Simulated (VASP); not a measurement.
# SrPCN2 (a cell with a defect) in VASP: notebook

One crystal, SrPCN2 (a cell with a defect), is run at these levels: PBE; tasks: single point, molecular dynamics.

Everything below comes from runs of VASP 6.6.1. Logs are shortened: lines on timing, memory, paths and dates and some standing lists are left out, and cuts for length are marked.

### 1 Starting point

The cell holds a defect, 5 atoms: a = 4.273 Å, b = 4.327 Å, c = 5.989 Å, α = 67.80°, β = 90.84°, γ = 60.24°.

The cell was built by a generator and needn't be a form met in nature.

### 2 Single point, PBE

INCAR reads:

```
SYSTEM = SrPCN2
  ALGO = Fast
  EDIFF = 1E-6
  ENCUT = 520
  GGA = PE
  ISIF = 2
  ISMEAR = -1
  LASPH = .TRUE.
  LCHARG = .FALSE.
  LREAL = .FALSE.
  LWAVE = .FALSE.
  NBANDS = 22
  NELM = 100
  PREC = Accurate
  SIGMA = 0.1
```

KPOINTS reads:

```
k-points
0
G
  4 4 3
  0 0 0
```

POSCAR reads:

```
SrPCN2
1.0
    2.1303790000      3.7036300000     -0.0380060000
   -2.1844600000      3.7348530000      0.0339300000
   -2.2571280000      1.2523880000      5.4036230000
Sr N C P
1 2 1 1
Direct
    0.4805927530      0.0031530083      0.4912552979
    0.0723878135      0.8454341920      0.2291820856
    0.9470692587      0.1461297527      0.7543594606
    1.0129881685      0.9597634499     -0.0023880544
    0.3806573891      0.2662023850      0.9142175570
```

Potentials or basis: VASP PAW PBE potentials, release 64 (Sr_sv, N, C, P).

On the command line:

```console
cat potpaw_PBE.64/Sr_sv/POTCAR potpaw_PBE.64/N/POTCAR potpaw_PBE.64/C/POTCAR potpaw_PBE.64/P/POTCAR > POTCAR
mpirun -np 1 vasp_std > vasp.out
```

OUTCAR:

```text
SYSTEM = SrPCN2
   EDIFF = 1E-6
   ENCUT = 520
   GGA = PE
   ISIF = 2
   ISMEAR = -1
   LASPH = .TRUE.
   LREAL = .FALSE.
   NELM = 100
   PREC = Accurate

 ion  position               nearest neighbor table
   1  0.481  0.003  0.491-   3 2.74   2 2.81   2 2.84   3 2.89   2 2.92   3 2.95   5 3.10   5 3.15
                             5 3.47   4 3.50   5 3.58
   2  0.072  0.845  0.229-   4 1.26   1 2.81   1 2.84   1 2.92
   3  0.947  0.146  0.754-   4 1.31   1 2.74   1 2.89   1 2.95
   4  0.013  0.960  0.998-   2 1.26   3 1.31   5 2.28   5 2.46   1 3.50
   5  0.381  0.266  0.914-   4 2.28   4 2.46   1 3.10   1 3.15   1 3.47   1 3.58

  LATTYP: Found a triclinic cell.
 ALAT       =     4.3155515592
 B/A-ratio  =     2.5752586271
 C/A-ratio  =     1.0026318054
 COS(alpha) =     0.0025029716
 COS(beta)  =     0.5111469675
 COS(gamma) =     0.7539440358

  Lattice vectors:

 A1 = (   4.3148390000,  -0.0312230000,  -0.0719360000)
 A2 = (   8.5029290000,   4.8935720000,   5.2217450000)
 A3 = (   2.1844600000,  -3.7348530000,  -0.0339300000)

Analysis of symmetry for initial positions (statically):
=====================================================================
 Subroutine PRICEL returns:
 Original cell was already a primitive cell.

 Routine SETGRP: Setting up the symmetry group for a
 triclinic supercell.

 Subroutine GETGRP returns: Found  1 space group operations
 (whereof  1 operations were pure point group operations)
 out of a pool of  2 trial point group operations.

The static configuration has the point symmetry C_1 .

Analysis of symmetry for dynamics (positions and initial velocities):
=====================================================================
 Subroutine PRICEL returns:
 Original cell was already a primitive cell.

 Routine SETGRP: Setting up the symmetry group for a
 triclinic supercell.

 Subroutine GETGRP returns: Found  1 space group operations
 (whereof  1 operations were pure point group operations)
 out of a pool of  2 trial point group operations.

The dynamic configuration has the point symmetry C_1 .

 Subroutine INISYM returns: Found  1 space group operations
 (whereof  1 operations are pure point group operations),
 and found     1 'primitive' translations

----------------------------------------------------------------------------------------

                                     Primitive cell

  volume of cell :      86.1218

  direct lattice vectors                    reciprocal lattice vectors
     2.130379000  3.703630000 -0.038006000     0.233846041  0.136172406  0.066118558
    -2.184460000  3.734853000  0.033930000    -0.232933083  0.132672324 -0.128046870
    -2.257128000  1.252388000  5.403623000     0.003107354  0.000124693  0.186330085

  length of vectors
     4.272801694  4.326909251  5.988509333     0.278565178  0.297078723  0.186356035

  position of ions in fractional coordinates (direct lattice)
     0.480592753  0.003153008  0.491255298
     0.072387814  0.845434192  0.229182086
     0.947069259  0.146129753  0.754359461
     0.012988169  0.959763450  0.997611946
     0.380657389  0.266202385  0.914217557

  ion indices of the primitive-cell ions
   primitive index   ion index
                 1           1
                 2           2
                 3           3
                 4           4
                 5           5

----------------------------------------------------------------------------------------

 KPOINTS: k-points

Automatic generation of k-mesh.
 Grid dimensions read from file:
 generate k-points for:    4    4    3

 Generating k-lattice:

  Cartesian coordinates                     Fractional coordinates (reciprocal lattice)
     0.058461510  0.034043101  0.016529639     0.250000000  0.000000000  0.000000000
    -0.058233271  0.033168081 -0.032011717    -0.000000000  0.250000000  0.000000000
     0.001035785  0.000041564  0.062110028     0.000000000 -0.000000000  0.333333333

  Length of vectors
     0.069641295  0.074269681  0.062118678

  Shift w.r.t. Gamma in fractional coordinates (k-lattice)
     0.000000000  0.000000000  0.000000000

 Subroutine IBZKPT returns following result:
 ===========================================

 Found     26 irreducible k-points:

 Following reciprocal coordinates:
            Coordinates               Weight
  0.000000  0.000000  0.000000      1.000000
  0.250000 -0.000000  0.000000      2.000000
  0.500000 -0.000000  0.000000      1.000000
  0.000000  0.250000  0.000000      2.000000
  0.250000  0.250000  0.000000      2.000000
  0.500000  0.250000  0.000000      2.000000
[... 16 lines left out ...]
 -0.000000 -0.250000  0.333333      2.000000
  0.250000 -0.250000  0.333333      2.000000
 [... further k-points ...]
   k-points           NKPTS =     26   k-points in BZ     NKDIM =     26   number of bands    NBANDS=     22
   number of dos      NEDOS =    301   number of ions     NIONS =      5
   total plane-waves  NPLWV =  49152
   dimension x,y,z NGX =    32 NGY =   32 NGZ =   48
   dimension x,y,z NGXF=    64 NGYF=   64 NGZF=   96
   ions per type =               1   2   1   1
   NGX,Y,Z   is equivalent  to a cutoff of  12.45, 12.29, 13.33 a.u.
   NGXF,Y,Z  is equivalent  to a cutoff of  24.90, 24.59, 26.65 a.u.
 SYSTEM =  SrPCN2
   PREC   = accura    normal or accurate (medium, high low for compatibility)
   ISTART =      0    job   : 0-new  1-cont  2-samecut
   ICHARG =      2    charge: 1-file 2-atom 10-const
   ISPIN  =      1    spin polarized calculation?
   LNONCOLLINEAR =      F non collinear calculations
   LSORBIT =      F    spin-orbit coupling
   LASPH  =      T    aspherical Exc in radial PAW
   ENCUT  =  520.0 eV  38.22 Ry    6.18 a.u.   7.94  8.05 11.13*2*pi/ulx,y,z
   NELM   =    100;   NELMIN=  2; NELMDL= -5     # of ELM steps
   EDIFF  = 0.1E-05   stopping-criterion for ELM
   LREAL  =      F    real-space projection
   EDIFFG = 0.1E-04   stopping-criterion for IOM
   NSW    =      0    number of steps for IOM
   IBRION =     -1    ionic relax: 0-MD 1-quasi-New 2-CG
   NFREE  =      0    steps in history (QN), initial steepest desc. (CG)
   ISIF   =      2    stress and relaxation
   ISYM   =      2    0-nonsym 1-usesym 2-fastsym
   POTIM  = 0.5000    time-step for ionic-motion
   TEBEG  =    0.0;   TEEND  =   0.0 temperature during run
   PSTRESS=    0.0 pullay stress
   NELECT =      29.0000    total number of electrons
   NUPDOWN=      -1.0000    fix difference up-down
   EMIN   =  10.00;   EMAX   =-10.00  energy-range for DOS
   EFERMI =   0.00;   METHOD = LEGACY
   ISMEAR =    -1;   SIGMA  =   0.10  broadening in eV -4-tet -1-fermi 0-gaus
   EFERMI_NEDOS =   21; number of points for ismear=-14 and -15
   IALGO  =     68    algorithm
   IMIX   =      4    mixing-type and parameters
     AMIX     =   0.40;   BMIX     =  1.00
     AMIX_MAG =   1.60;   BMIX_MAG =  1.00
  volume/ion in A,a.u.               =      17.22       116.24
  Fermi-wavevector in a.u.,A,eV,Ry     =   1.138946  2.152296 17.649449  1.297198
  Thomas-Fermi vector in A             =   2.275650
   LORBIT       =      0    0 simple, 1 ext, 2 COOP (PROOUT), +10 PAW based schemes
   GGA     = PE    functional components
   LHFCALC =     F    Hartree Fock is set to
   AEXX    =    0.0000 exact exchange contribution
   IVDW    =     0    specifies the selected vdW correction
   LEPSILON=     F    determine dielectric tensor
   LRPA    =     F    only Hartree local field effects (RPA)
 non-spin polarized calculation
 RMM-DIIS sequential band-by-band and
  energy-cutoff  :      520.00
  volume of cell :       86.12
 maximum number of plane-waves:      2333
   NGX = 15   NGY = 17   NGZ = 23

 number of electron      29.0000000 magnetization

 Free energy of the ion-electron system (eV)
  ---------------------------------------------------
  ext. energy  EPLUGINS =         0.00000000
  ---------------------------------------------------
  free energy    TOTEN  =       -31.84978130 eV

  energy without entropy =      -31.74937589  energy(sigma->0) =      -31.79957860

 E-fermi :   3.4859     XC(G=0):  -9.2358

 val. band max:        3.4800054883   @ k =   0.2500   0.5000   0.0000
 cond. band min:       3.4905505574   @ k =   0.2500   0.5000   0.3333
 fundamental gap:      0.0105450690
 Fermi energy:         3.4858983638

 k-point     1 :       0.0000    0.0000    0.0000
  band No.  band energies     occupation
      1     -31.8016      2.00000
      2     -15.8789      2.00000
      3     -14.2309      2.00000
      4     -13.7738      2.00000
      5     -13.7566      2.00000
      6     -13.1638      2.00000
[... 14 lines left out ...]
     21       8.5555      0.00000
     22       8.6787      0.00000

 k-point     2 :       0.2500   -0.0000    0.0000
  band No.  band energies     occupation
      1     -31.7964      2.00000
      2     -15.8459      2.00000
      3     -14.0842      2.00000
      4     -13.8143      2.00000
      5     -13.7775      2.00000
      6     -13.3097      2.00000
[... 14 lines left out ...]
     21       8.8564      0.00000
     22       9.1491      0.00000

 k-point     3 :       0.5000   -0.0000    0.0000
  band No.  band energies     occupation
      1     -31.7912      2.00000
      2     -15.8127      2.00000
      3     -13.8887      2.00000
      4     -13.7991      2.00000
      5     -13.7792      2.00000
      6     -13.5743      2.00000
[... 14 lines left out ...]
     21       9.2729      0.00000
     22       9.7604      0.00000
[... 476 lines left out ...]
 k-point    23 :      -0.0000   -0.2500    0.3333
  band No.  band energies     occupation
      1     -31.7966      2.00000
      2     -15.8823      2.00000
      3     -14.1243      2.00000
      4     -13.7920      2.00000
      5     -13.7361      2.00000
      6     -13.3410      2.00000
[... 14 lines left out ...]
     21       8.6409      0.00000
     22       9.7305      0.00000

 k-point    24 :       0.2500   -0.2500    0.3333
  band No.  band energies     occupation
      1     -31.7914      2.00000
      2     -15.7889      2.00000
      3     -14.2262      2.00000
      4     -13.8287      2.00000
      5     -13.7713      2.00000
      6     -13.2664      2.00000
[... 14 lines left out ...]
     21       9.0125      0.00000
     22       9.5633      0.00000

 [... further k-points ...]

------------------------ aborting loop because EDIFF is reached ----------------------------------------

  FORCE on cell =-STRESS in cart. coord.  units (eV):
  Direction    XX          YY          ZZ          XY          YZ          ZX
  --------------------------------------------------------------------------------------
  -------------------------------------------------------------------------------------
  Total        1.4251541      1.4063523     -6.2818197      1.0226908     -0.6120897      0.9043330
  in kB       26.5130244     26.1632423   -116.8645803     19.0257509    -11.3870832     16.8238667
  external PRESSURE =     -21.3961045 kB  Pullay stress =       0.0000000 kB

 VOLUME and BASIS-vectors are now :
 -----------------------------------------------------------------------------
  energy-cutoff  :      520.00
  volume of cell :       86.12
      direct lattice vectors                 reciprocal lattice vectors
     2.130379000  3.703630000 -0.038006000     0.233846041  0.136172406  0.066118558
    -2.184460000  3.734853000  0.033930000    -0.232933083  0.132672324 -0.128046870
    -2.257128000  1.252388000  5.403623000     0.003107354  0.000124693  0.186330085

 POSITION                                       TOTAL-FORCE (eV/Angst)
 -----------------------------------------------------------------------------------
     -0.09187      2.40696      2.63640         0.296957     -0.082424     -0.147340
     -2.20990      3.71269      1.26435         0.791776     -0.238168     -1.041086
     -0.00428      4.99812      4.04524        -0.437213      0.601019      2.114947
     -4.32063      4.88208      5.42279        -0.969324      0.411235      0.000740
     -1.83407      3.54900      4.93465         0.317803     -0.691663     -0.927260
 -----------------------------------------------------------------------------------
    total drift:                               -0.000735     -0.000477      0.000652

  FREE ENERGIE OF THE ION-ELECTRON SYSTEM (eV)
  ---------------------------------------------------
  free  energy   TOTEN  =       -31.8497813037 eV

  energy  without entropy=      -31.7493758886  energy(sigma->0) =      -31.79957860
```

Run time: 66 s. Hardware: 1 thread of Intel Xeon Platinum 8488C (Sapphire Rapids), shared host; peak memory 0.24 GiB.

What came out:

```yaml
Free_energy: -31.8498 eV
Pressure: -2.1 GPa
Largest_force: 2.242 eV/Å
Band_gap_on_the_k_mesh: none (metal or under the smearing width)
```

Forces on the atoms (eV/Å):
```
Sr   0.297 -0.082 -0.147
N    0.792 -0.238 -1.041
N   -0.437  0.601  2.115
C   -0.969  0.411  0.001
P    0.318 -0.692 -0.927
```

Caveat: the k mesh is coarse (spacing up to 0.47 Å⁻¹), so the values aren't converged; the standard files for N, O and F lose accuracy on very short bonds.

### 3 Single point, PBE

INCAR reads:

```
ALGO = Fast
EDIFF = 1E-6
ENCUT = 520
GGA = PE
ISIF = 2
ISMEAR = -1
LASPH = True
LCHARG = False
LREAL = False
LWAVE = False
NBANDS = 22
NELM = 100
PREC = Accurate
SIGMA = 0.1
```

KPOINTS reads:

```
k-points
0
Gamma
  4 4 3
```

POSCAR reads:

```
SrPCN2
1.0
    2.1303790000      3.7036300000     -0.0380060000
   -2.1844600000      3.7348530000      0.0339300000
   -2.2571280000      1.2523880000      5.4036230000
Sr N C P
1 2 1 1
Direct
    0.4738404714     -0.0054549825      0.4996429004
    0.0729617279      0.8510762057      0.2147938462
    0.9779840909      0.1294640120      0.7766129409
    1.0132261098      0.9402985323      0.0004364372
    0.3734331114      0.2814413352      0.8979644572
```

Potentials or basis: VASP PAW PBE potentials, release 64 (Sr_sv, N, C, P).

On the command line:

```console
cat potpaw_PBE.64/Sr_sv/POTCAR potpaw_PBE.64/N/POTCAR potpaw_PBE.64/C/POTCAR potpaw_PBE.64/P/POTCAR > POTCAR
mpirun -np 1 vasp_std > vasp.out
```

OUTCAR:

```text
EDIFF = 1E-6
   ENCUT = 520
   GGA = PE
   ISIF = 2
   ISMEAR = -1
   LASPH = True
   LREAL = False
   NELM = 100
   PREC = Accurate

 ion  position               nearest neighbor table
   1  0.474  0.995  0.500-   3 2.68   2 2.83   2 2.90   3 2.93   5 3.03   2 3.03   3 3.10   5 3.28
                             5 3.34   4 3.48   5 3.52
   2  0.073  0.851  0.215-   4 1.17   1 2.83   1 2.90   1 3.03
   3  0.978  0.129  0.777-   4 1.24   5 2.29   1 2.68   1 2.93   1 3.10
   4  0.013  0.940  0.000-   2 1.17   3 1.24   5 2.30   1 3.48
[... 810 lines left out ...]
  --------------------------------------------------------------------------------------
  -------------------------------------------------------------------------------------
  Total        1.8607248      0.5849689      9.3008785      0.8610518     -1.2426442     -0.6454579
  in kB       34.6162159     10.8825393    173.0300016     16.0186794    -23.1176793    -12.0078525
  external PRESSURE =      72.8429189 kB  Pullay stress =       0.0000000 kB

 VOLUME and BASIS-vectors are now :
 -----------------------------------------------------------------------------
  energy-cutoff  :      520.00
  volume of cell :       86.12
      direct lattice vectors                 reciprocal lattice vectors
     2.130379000  3.703630000 -0.038006000     0.233846041  0.136172406  0.066118558
    -2.184460000  3.734853000  0.033930000    -0.232933083  0.132672324 -0.128046870
    -2.257128000  1.252388000  5.403623000     0.003107354  0.000124693  0.186330085

 POSITION                                       TOTAL-FORCE (eV/Angst)
 -----------------------------------------------------------------------------------
     -2.29084      6.09516      2.71562         0.379388     -0.139610     -0.408543
     -2.18852      3.71787      1.18677         0.052614      0.016102      6.215313
      0.04775      5.07824      4.16375         0.032809      1.840608     -3.863302
     -2.02685      3.56141      0.03376        -0.484036     -0.460244     -1.293923
     -1.84606      3.55880      4.84762         0.019225     -1.256856     -0.649544
 -----------------------------------------------------------------------------------
    total drift:                               -0.001314     -0.001101      0.000689

  FREE ENERGIE OF THE ION-ELECTRON SYSTEM (eV)
  ---------------------------------------------------
  free  energy   TOTEN  =       -31.6711150393 eV

  energy  without entropy=      -31.5561325708  energy(sigma->0) =      -31.61362381
```

OSZICAR:

```text
N       E                     dE             d eps       ncg     rms          rms(c)
DAV:   1     0.138671948804E+03    0.13867E+03   -0.13511E+04  1144   0.115E+03
DAV:   2    -0.241763571925E+02   -0.16285E+03   -0.15667E+03  1488   0.255E+02
DAV:   3    -0.351791482689E+02   -0.11003E+02   -0.10863E+02  1816   0.613E+01
[... 12 lines left out ...]
RMM:  16    -0.316711046843E+02   -0.11492E-04   -0.10716E-04  2167   0.399E-02    0.350E-03
RMM:  17    -0.316711104729E+02   -0.57886E-05   -0.50437E-05  2056   0.271E-02    0.298E-03
RMM:  18    -0.316711130247E+02   -0.25518E-05   -0.23310E-05  1991   0.190E-02    0.250E-03
RMM:  19    -0.316711143311E+02   -0.13064E-05   -0.10567E-05  1663   0.131E-02    0.197E-03
RMM:  20    -0.316711150393E+02   -0.70819E-06   -0.53275E-06  1520   0.996E-03
   1 F= -.31671115E+02 E0= -.31613624E+02  d E =-.114982E+00
```

Wall time 69 s (1 thread of Intel Xeon Platinum 8488C (Sapphire Rapids), shared host); peak memory 0.24 GiB.

Results:

| Item | Value |
| --- | --- |
| Free energy | -31.6711 eV |
| Pressure | 7.3 GPa |
| Largest force | 6.216 eV/Å |
| Band gap on the k mesh | none (metal or under the smearing width) |

Forces on the atoms (eV/Å):
```
Sr   0.379 -0.140 -0.409
N    0.053  0.016  6.215
N    0.033  1.841 -3.863
C   -0.484 -0.460 -1.294
P    0.019 -1.257 -0.650
```

Stress tensor (GPa, compression positive):
```
 3.46  1.60 -1.20
 1.60  1.09 -2.31
-1.20 -2.31 17.30
```

Caveat: the k mesh is coarse (spacing up to 0.47 Å⁻¹), so the values aren't converged; the standard files for N, O and F lose accuracy on very short bonds.

(Part 1 of 2 ends here.)
